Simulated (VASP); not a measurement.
# TiP4W3 in VASP: further runs, part 2 of 2

VASP 6.6.1. The steps go on from the part before.

## Step 3: Single point, PBE

INCAR

```
ALGO = Normal
EDIFF = 1E-6
ENCUT = 400
GGA = PE
GGA_COMPAT = F
ISIF = 2
ISMEAR = -1
ISYM = -1
LASPH = T
LCHARG = F
LREAL = Auto
LWAVE = F
NBANDS = 88
NELM = 120
PREC = Accurate
SIGMA = 0.0827
```

KPOINTS

```
explicit points
1
Reciprocal
  0.25000000   0.25000000   0.25000000 1
```

POSCAR

```
TiP4W3
1.0
    6.4402430000     -0.2009890000      0.1779060000
   -0.2009890000      6.6150230000      0.0195660000
    0.1779060000      0.0195660000      6.4856700000
Ti P W
2 8 6
Direct
    0.8155438103      0.0554874292      0.5930550268
    0.9219143531      0.9868646862      0.1330392867
    0.2461913726      0.3060621821      0.1426138957
    0.1272790713      0.9368225067      0.4483933688
    0.5739544117      0.7937199050      0.4134772726
    0.6009406900      0.0108368074      1.0035131317
    0.6542466532      0.5915105781      0.1186395698
    0.7958315536      0.2975028129      0.3125032343
    0.5986606273      0.3018610064      0.7651896365
    0.2166246807      0.6879989528      0.7920004845
    0.2490531619      0.7004352391      0.1745747521
    0.4654272825      0.4195592464      0.4153991180
    0.6102500876      0.6972781987      0.7623036483
    0.9312685446      0.5762403380      0.5554351393
    0.2653942516      0.0593841227      0.8555140580
    0.9571732783      0.4517974100      0.9444976791
```

Potentials or basis: VASP PAW PBE potentials, release 64 (Ti_sv, P, W_sv).

Launch:

```bash
$ cat potpaw_PBE.64/Ti_sv/POTCAR potpaw_PBE.64/P/POTCAR potpaw_PBE.64/W_sv/POTCAR > POTCAR
$ mpirun -np 1 vasp_std > vasp.out
```

OUTCAR:

```text
EDIFF = 1E-6
   ENCUT = 400
   GGA = PE
   ISIF = 2
   ISMEAR = -1
   ISYM = -1
   LASPH = T
   LREAL = Auto
   NELM = 120
   PREC = Accurate

 ion  position               nearest neighbor table
   1  0.816  0.055  0.593-   4 2.35   8 2.43   9 2.45   5 2.58  13 2.83   6 2.94
   2  0.922  0.987  0.133-   6 2.29   8 2.52   4 2.53  15 2.79   3 2.88  11 2.94
   3  0.246  0.306  0.143-  12 2.42  15 2.49  16 2.55  11 2.62   2 2.88
   4  0.127  0.937  0.448-   1 2.35  11 2.50   2 2.53  14 2.70  10 2.87  15 2.94
   5  0.574  0.794  0.413-  13 2.38   7 2.39  12 2.53   1 2.58  11 2.72  14 2.98
   6  0.601  0.011  0.004-   2 2.29  15 2.45   9 2.46  13 2.61   7 2.92   1 2.94  11 3.12
   7  0.654  0.592  0.119-   5 2.39  16 2.44  13 2.45  12 2.46   8 2.55  11 2.76   6 2.92
   8  0.796  0.298  0.313-  12 2.39   1 2.43   2 2.52   7 2.55  14 2.58  16 2.72
   9  0.599  0.302  0.765-   1 2.45   6 2.46  12 2.60  13 2.61  15 2.64  16 2.78  14 2.99
  10  0.217  0.688  0.792-  16 2.39  15 2.50  11 2.50  13 2.53  14 2.54   4 2.87
  11  0.249  0.700  0.175-   4 2.50  10 2.50   3 2.62   5 2.72   7 2.76  12 2.89  16 2.90   2 2.94
                             6 3.12  15 3.14  14 3.19  13 3.45
  12  0.465  0.420  0.415-   8 2.39   3 2.42   7 2.46   5 2.53   9 2.60  11 2.89  13 3.06  14 3.29

  13  0.610  0.697  0.762-   5 2.38   7 2.45  10 2.53  14 2.58   6 2.61   9 2.61   1 2.83  12 3.06
                            16 3.12  15 3.40  11 3.45
  14  0.931  0.576  0.555-  10 2.54   8 2.58  13 2.58  16 2.67   4 2.70   5 2.98   9 2.99  11 3.19
                            12 3.29
  15  0.265  0.059  0.856-   6 2.45   3 2.49  10 2.50   9 2.64   2 2.79   4 2.94  11 3.14  16 3.40
                            13 3.40
  16  0.957  0.452  0.944-  10 2.39   7 2.44   3 2.55  14 2.67   8 2.72   9 2.78  11 2.90  13 3.12
                            15 3.40

IMPORTANT INFORMATION: All symmetrisations will be switched off!
NOSYMM: (Re-)initialisation of all symmetry stuff for point group C_1.

----------------------------------------------------------------------------------------

                                     Primitive cell

  volume of cell :     275.8296

  direct lattice vectors                    reciprocal lattice vectors
     6.440243000 -0.200989000  0.177906000     0.155539781  0.004738539 -0.004280849
    -0.200989000  6.615023000  0.019566000     0.004738539  0.151316763 -0.000586474
     0.177906000  0.019566000  6.485670000    -0.004280849 -0.000586474  0.154305270

  length of vectors
     6.445834083  6.618104615  6.488139080     0.155670815  0.151392076  0.154365754

  position of ions in fractional coordinates (direct lattice)
     0.815543810  0.055487429  0.593055027
     0.921914353  0.986864686  0.133039287
     0.246191373  0.306062182  0.142613896
     0.127279071  0.936822507  0.448393369
     0.573954412  0.793719905  0.413477273
     0.600940690  0.010836807  0.003513132
[... 8 lines left out ...]
     0.265394252  0.059384123  0.855514058
     0.957173278  0.451797410  0.944497679

  ion indices of the primitive-cell ions
   primitive index   ion index
                 1           1
                 2           2
                 3           3
                 4           4
                 5           5
                 6           6
[... 8 lines left out ...]
                15          15
                16          16

----------------------------------------------------------------------------------------

 KPOINTS: explicit points

Read explicit list of k-points.

 Found      1 k-points:

 Following reciprocal coordinates:
            Coordinates               Weight
  0.250000  0.250000  0.250000      1.000000
   k-points           NKPTS =      1   k-points in BZ     NKDIM =      1   number of bands    NBANDS=     88
   number of dos      NEDOS =    301   number of ions     NIONS =     16
   total plane-waves  NPLWV =  84672
   dimension x,y,z NGX =    42 NGY =   48 NGZ =   42
   dimension x,y,z NGXF=    84 NGYF=   96 NGZF=   84
   ions per type =               2   8   6
   NGX,Y,Z   is equivalent  to a cutoff of  10.83, 12.06, 10.76 a.u.
   NGXF,Y,Z  is equivalent  to a cutoff of  21.66, 24.12, 21.52 a.u.
 SYSTEM =  unknown system
   PREC   = accura    normal or accurate (medium, high low for compatibility)
   ISTART =      0    job   : 0-new  1-cont  2-samecut
   ICHARG =      2    charge: 1-file 2-atom 10-const
   ISPIN  =      1    spin polarized calculation?
   LNONCOLLINEAR =      F non collinear calculations
   LSORBIT =      F    spin-orbit coupling
   LASPH  =      T    aspherical Exc in radial PAW
   ENCUT  =  400.0 eV  29.40 Ry    5.42 a.u.  10.51 10.79 10.58*2*pi/ulx,y,z
   NELM   =    120;   NELMIN=  2; NELMDL= -5     # of ELM steps
   EDIFF  = 0.1E-05   stopping-criterion for ELM
   LREAL  =      T    real-space projection
   EDIFFG = 0.1E-04   stopping-criterion for IOM
   NSW    =      0    number of steps for IOM
   IBRION =     -1    ionic relax: 0-MD 1-quasi-New 2-CG
   NFREE  =      0    steps in history (QN), initial steepest desc. (CG)
   ISIF   =      2    stress and relaxation
   ISYM   =     -1    0-nonsym 1-usesym 2-fastsym
   POTIM  = 0.5000    time-step for ionic-motion
   TEBEG  =    0.0;   TEEND  =   0.0 temperature during run
   PSTRESS=    0.0 pullay stress
   NELECT =     148.0000    total number of electrons
   NUPDOWN=      -1.0000    fix difference up-down
   EMIN   =  10.00;   EMAX   =-10.00  energy-range for DOS
   EFERMI =   0.00;   METHOD = LEGACY
   ISMEAR =    -1;   SIGMA  =   0.08  broadening in eV -4-tet -1-fermi 0-gaus
   EFERMI_NEDOS =   21; number of points for ismear=-14 and -15
   IALGO  =     38    algorithm
   IMIX   =      4    mixing-type and parameters
     AMIX     =   0.40;   BMIX     =  1.00
     AMIX_MAG =   1.60;   BMIX_MAG =  1.00
  volume/ion in A,a.u.               =      17.24       116.34
  Fermi-wavevector in a.u.,A,eV,Ry     =   1.330297  2.513896 24.078078  1.769689
  Thomas-Fermi vector in A             =   2.459394
   LORBIT       =      0    0 simple, 1 ext, 2 COOP (PROOUT), +10 PAW based schemes
   GGA     = PE    functional components
   LHFCALC =     F    Hartree Fock is set to
   AEXX    =    0.0000 exact exchange contribution
   IVDW    =     0    specifies the selected vdW correction
   LEPSILON=     F    determine dielectric tensor
   LRPA    =     F    only Hartree local field effects (RPA)
 non-spin polarized calculation
  energy-cutoff  :      400.00
  volume of cell :      275.83
 maximum number of plane-waves:      5010
 NGX is ok and might be reduce to    42
   NGX = 21   NGY = 21   NGZ = 21

 number of electron     148.0000011 magnetization

 Free energy of the ion-electron system (eV)
  ---------------------------------------------------
  ext. energy  EPLUGINS =         0.00000000
  ---------------------------------------------------
  free energy    TOTEN  =      -136.91933058 eV

  energy without entropy =     -136.78199164  energy(sigma->0) =     -136.85066111

 E-fermi :   8.5696     XC(G=0): -11.5557

 val. band max:        8.3878753571   @ k =   0.2500   0.2500   0.2500
 cond. band min:       8.7407410313   @ k =   0.2500   0.2500   0.2500
 fundamental gap:      0.3528656743
 Fermi energy:         8.5695875717

 k-point     1 :       0.2500    0.2500    0.2500
  band No.  band energies     occupation
      1     -65.6989      2.00000
      2     -65.6696      2.00000
      3     -65.6121      2.00000
      4     -65.5920      2.00000
      5     -65.5728      2.00000
      6     -65.3350      2.00000
[... 78 lines left out ...]
     85      10.2432      0.00000
     86      10.4833      0.00000
 [bands above 86 left out]

------------------------ aborting loop because EDIFF is reached ----------------------------------------

  FORCE on cell =-STRESS in cart. coord.  units (eV):
  Direction    XX          YY          ZZ          XY          YZ          ZX
  --------------------------------------------------------------------------------------
  -------------------------------------------------------------------------------------
  Total      -14.6732382    -22.3188256    -14.9531891     -5.7623980     -7.2573943     -3.2165911
  in kB      -85.2306304   -129.6406117    -86.8567466    -33.4713309    -42.1551320    -18.6838161
  external PRESSURE =    -100.5759963 kB  Pullay stress =       0.0000000 kB

 VOLUME and BASIS-vectors are now :
 -----------------------------------------------------------------------------
  energy-cutoff  :      400.00
  volume of cell :      275.83
      direct lattice vectors                 reciprocal lattice vectors
     6.440243000 -0.200989000  0.177906000     0.155539781  0.004738539 -0.004280849
    -0.200989000  6.615023000  0.019566000     0.004738539  0.151316763 -0.000586474
     0.177906000  0.019566000  6.485670000    -0.004280849 -0.000586474  0.154305270

 POSITION                                       TOTAL-FORCE (eV/Angst)
 -----------------------------------------------------------------------------------
      5.34666      0.21474      3.99253        -0.255887     -0.142701      0.749675
      5.76267      6.34544      1.04617         1.507436     -0.071074      0.509540
      1.54939      1.97792      0.97473        -0.270062     -0.410885      0.027993
      0.71119      6.18029      2.94910         0.561908     -1.223671      0.089506
      3.61044      5.14321      2.79932        -0.110494      0.001623     -1.032741
      3.86865     -0.04903      0.12991        -2.215847     -1.085087     -1.477940
[... 8 lines left out ...]
      1.84947      0.35623      5.59696         1.022140     -0.126413      0.099968
      6.24165      2.81475      6.30483        -0.916421     -0.994870      1.084205
 -----------------------------------------------------------------------------------
    total drift:                               -0.001781      0.001051     -0.000457

  FREE ENERGIE OF THE ION-ELECTRON SYSTEM (eV)
  ---------------------------------------------------
  free  energy   TOTEN  =      -136.9193305821 eV

  energy  without entropy=     -136.7819916448  energy(sigma->0) =     -136.85066111
```

Wall time 1.9 min (1 thread of Intel Xeon 8259CL, shared host); peak memory 0.27 GiB.

Results:

```yaml
Free_energy: -136.9193 eV
Pressure: -10.1 GPa
Largest_force: 2.876 eV/Å
```

Forces in eV/Å, atoms in the order of the input:
```
Ti  -0.256 -0.143  0.750
Ti   1.507 -0.071  0.510
P   -0.270 -0.411  0.028
P    0.562 -1.224  0.090
P   -0.110  0.002 -1.033
P   -2.216 -1.085 -1.478
P    0.196  0.099  0.391
P    0.778 -0.092 -0.352
P   -0.874  1.399 -0.706
P    0.899  0.662 -0.433
W   -0.175  0.122 -0.876
W    0.615  2.148  0.823
W   -1.082 -0.270  1.573
W    0.322 -0.015 -0.471
W    1.022 -0.126  0.100
W   -0.916 -0.995  1.084
```

Levels at points of the mesh, in eV from the Fermi level:
```
           k point  band 71  band 72  band 73  band 74  band 75  band 76  band 77  band 78
(0.25, 0.25, 0.25)    -0.69    -0.54    -0.33    -0.18     0.17     0.41     0.61     0.78
```

Caveat: the atoms stand as in a frame of molecular dynamics; spin-orbit coupling is left out, which moves the levels of the heavy elements.

## Step 4: Single point, PBE

INCAR

```
PREC = Accurate ; ENCUT = 400
EDIFF = 1E-6 ; ISMEAR = -1
SIGMA = 0.0827 ; LREAL = Auto
LASPH = True ; NELM = 120
ALGO = Normal ; ISIF = 2
LWAVE = False ; LCHARG = True
GGA = PE ; LELF = True
LVHAR = True ; NBANDS = 88
ISYM = -1 ; GGA_COMPAT = False
```

KPOINTS is that of step 3.

POSCAR

```
TiP4W3
1.0
    6.4402430000     -0.2009890000      0.1779060000
   -0.2009890000      6.6150230000      0.0195660000
    0.1779060000      0.0195660000      6.4856700000
Ti P W
2 8 6
Direct
    0.8269983637      0.0721426950      0.6239388506
    0.9711457200      1.0016694480      0.1454651077
    0.2455174622      0.3029336640      0.1610525621
    0.1320933695      0.9284113587      0.4876736714
    0.6165972707      0.8280651040      0.3822733386
    0.6232008773      0.0006586243      0.9905809173
    0.6652482313      0.5867135715      0.1150366439
    0.8313038641      0.2923481208      0.3158739146
    0.5801131698      0.3295293639      0.7690915225
    0.2111845072      0.7018531219      0.7799355426
    0.2482943011      0.6776444370      0.1453994981
    0.4794777082      0.4486203876      0.4143188495
    0.6106984129      0.7018568695      0.7535177640
    0.9473767136      0.5725118613      0.5435024032
    0.2998125637      0.0677885901      0.8374703299
    0.9712982780      0.4314518301      0.9303122765
```

Launch:

```bash
$ cat potpaw_PBE.64/Ti_sv/POTCAR potpaw_PBE.64/P/POTCAR potpaw_PBE.64/W_sv/POTCAR > POTCAR
$ mpirun -np 1 vasp_std > vasp.out
```

It took 1.8 min on 1 thread of Intel Xeon 8259CL, shared host; peak memory 0.27 GiB.

The run converged. Its results:

```
Free energy   : -137.0574 eV
Pressure      : -11.0 GPa
Largest force : 1.625 eV/Å
```

Forces on the atoms (eV/Å):
```
Ti  -0.861 -0.065 -0.165
Ti  -0.389 -0.475 -0.546
P   -0.042 -0.677 -0.546
P    1.031 -0.516 -0.747
P   -0.431 -0.632  0.293
P   -0.498 -0.254  0.051
P    0.743 -0.124 -0.752
P   -0.606  1.304  0.127
P    0.624  0.188 -0.664
P    1.281 -0.138 -0.175
W    0.745  1.359  0.489
W    0.847  0.588  0.941
W   -0.490  0.072  0.678
W   -0.651  0.052  0.093
W   -0.234 -1.093 -0.105
W   -1.069  0.408  1.026
```

Stress tensor (GPa, compression positive):
```
-12.65  -1.44  -1.43
 -1.44  -9.14  -3.68
 -1.43  -3.68 -11.19
```

Levels at points of the mesh, in eV from the Fermi level:
```
           k point  band 72  band 73  band 74  band 75  band 76  band 77
(0.25, 0.25, 0.25)    -0.51    -0.26    -0.15     0.13     0.44     0.71
```

Caveat: the atoms stand as in a frame of molecular dynamics; spin-orbit coupling is left out, which moves the levels of the heavy elements.

## Step 5: The runs side by side

| cell | pressure (GPa) | largest force (eV/Å) |
| --- | --- | --- |
| as given, atomic positions A | -3.5 | 3.29 |
| as given, atomic positions B | -10.1 | 2.88 |
| as given, atomic positions C | -11.0 | 1.63 |

Alike in all rows: task single point; level PBE; potentials or basis VASP PAW PBE potentials, release 64 (Ti_sv, P, W_sv); no spin polarisation; k mesh 1 × 1 × 1, shifted; cutoff (eV) 400; smearing fermi-dirac 0.0827 eV.

Caveats: the atoms stand as in a frame of molecular dynamics; spin-orbit coupling is left out, which moves the levels of the heavy elements.

Absolute energies hang on the potentials; compare differences alone.
